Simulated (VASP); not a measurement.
Calculation: PW91 GGA, VASP's PBE PAW potentials (set 64) (plane waves; VASP).

A VASP calculation is set up with these files.

**POSCAR**
```
Ir
1.0
  0.0000000000   1.9423212734   1.9423212734
  1.9423212734   0.0000000000   1.9423212734
  1.9423212734   1.9423212734   0.0000000000
Ir
1
Cartesian
  0.0000000000   0.0000000000   0.0000000000
```

### KPOINTS
```
k-points along high-symmetry lines
15
Line-mode
Reciprocal
  0.000000   0.000000   0.000000 ! GAMMA
  0.500000   0.000000   0.500000 ! X

  0.500000   0.000000   0.500000 ! X
  0.625000   0.250000   0.625000 ! U

  0.375000   0.375000   0.750000 ! K
  0.000000   0.000000   0.000000 ! GAMMA

  0.000000   0.000000   0.000000 ! GAMMA
  0.500000   0.500000   0.500000 ! L

  0.500000   0.500000   0.500000 ! L
  0.500000   0.250000   0.750000 ! W

  0.500000   0.250000   0.750000 ! W
  0.500000   0.000000   0.500000 ! X
```

INCAR:
```
# general
SYSTEM =Ir
PREC   =Accurate
ENCUT  =520   # plane-wave cut-off (eV)
LREAL  =.FALSE.   # projection in real space or not
LASPH  =.TRUE.   # aspherical one-centre terms
ICHARG =11

# electronic loop
EDIFF  =1E-7
NELM   =100
ALGO   =Normal   # blocked Davidson
LMAXMIX=6   # l cut-off of mixed one-centre charges

# smearing
ISMEAR =0
SIGMA  =0.05

# functional
GGA    =91

# output
LWAVE  =.FALSE.
LCHARG =.FALSE.
LORBIT =11
```

POTCAR, in this order: Ir (PBE.64 set). Program: vasp_std. Read from the step before: CHGCAR.

The resulting files:

**OSZICAR**
```
       N       E                     dE             d eps       ncg     rms          rms(c)
DAV:   1     0.465709730712E+02    0.46571E+02   -0.45155E+03  1464   0.101E+03
DAV:   2    -0.807063511392E+01   -0.54642E+02   -0.51930E+02  1464   0.214E+02
DAV:   3    -0.875539724527E+01   -0.68476E+00   -0.68218E+00  2008   0.319E+01
DAV:   4    -0.876070809153E+01   -0.53108E-02   -0.53100E-02  1952   0.211E+00
DAV:   5    -0.876076286245E+01   -0.54771E-04   -0.54769E-04  2008   0.142E-01
DAV:   6    -0.876076367813E+01   -0.81568E-06   -0.81654E-06  2008   0.123E-02
DAV:   7    -0.876076369571E+01   -0.17584E-07   -0.17707E-07  1920   0.121E-03
   1 F= -.87607637E+01 E0= -.87599583E+01  d E =-.161076E-02
```

File OUTCAR:
```
 val. band max:       10.2928531706   @ k =   0.3929   0.0000   0.3929

 cond. band min:      10.3059206819   @ k =   0.5268   0.0536   0.5268



 k-point     1 :       0.0000    0.0000    0.0000
  band No.  band energies     occupation
      1      -0.8653      2.00000
      2       6.1324      2.00000
      3       6.1324      2.00000
      4       6.1324      2.00000
      5       8.6844      2.00000
      6       8.6844      2.00000
      7      24.2549      0.00000
      8      29.6103      0.00000

 k-point     2 :       0.0357    0.0000    0.0357
  band No.  band energies     occupation
      1      -0.7917      2.00000
      2       6.0768      2.00000
      3       6.1732      2.00000
      4       6.1732      2.00000
      5       8.6209      2.00000
      6       8.7058      2.00000
      7      24.3813      0.00000
      8      29.3520      0.00000

 k-point     3 :       0.0714    0.0000    0.0714
  band No.  band energies     occupation
      1      -0.5735      2.00000
      2       5.9162      2.00000
      3       6.2955      2.00000
      4       6.2955      2.00000
      5       8.4369      2.00000
      6       8.7695      2.00000
      7      24.7527      0.00000
      8      28.8049      0.00000

 k-point     4 :       0.1071    0.0000    0.1071
  band No.  band energies     occupation
      1      -0.2186      2.00000
      2       5.6675      2.00000
      3       6.4977      2.00000
      4       6.4978      2.00000
      5       8.1522      2.00000
      6       8.8731      2.00000
      7      25.3470      0.00000
      8      28.2741      0.00000

 k-point     5 :       0.1429    0.0000    0.1429
  band No.  band energies     occupation
      1       0.2576      2.00000
      2       5.3540      2.00000
      3       6.7781      2.00000
      4       6.7781      2.00000
      5       7.8007      2.00000
      6       9.0132      2.00000
      7      26.1321      0.00000
      8      27.8839      0.00000
...
```

The density is held fixed in this step, so its total energy and stress have no physical meaning. Unless said otherwise, spin-orbit coupling is left out, though it shifts the bands of the heavy elements here.

The crystal is Ir in the fcc structure. It was relaxed first. It is a metal: the small distance between the printed valence and conduction band edges comes from the finite set of k-points on the path and is no band gap.
